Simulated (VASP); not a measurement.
These are r2SCAN meta-GGA, VASP's PBE PAW potentials (set 64) (plane waves; VASP) values and carry that method's errors. Each cell was relaxed at this level, without spin-orbit coupling.

### Question
Which of these comes out without a gap?
A) SrO, Fm-3m (225)
B) In, I4/mmm (139)
C) MgSe, Fm-3m (225)
D) PbSe, Fm-3m (225)

### Answer
B, In, I4/mmm (139). The others have gaps of 2.45 eV (MgSe, Fm-3m (225)), 3.75 eV (SrO, Fm-3m (225)), 0.67 eV (PbSe, Fm-3m (225)).
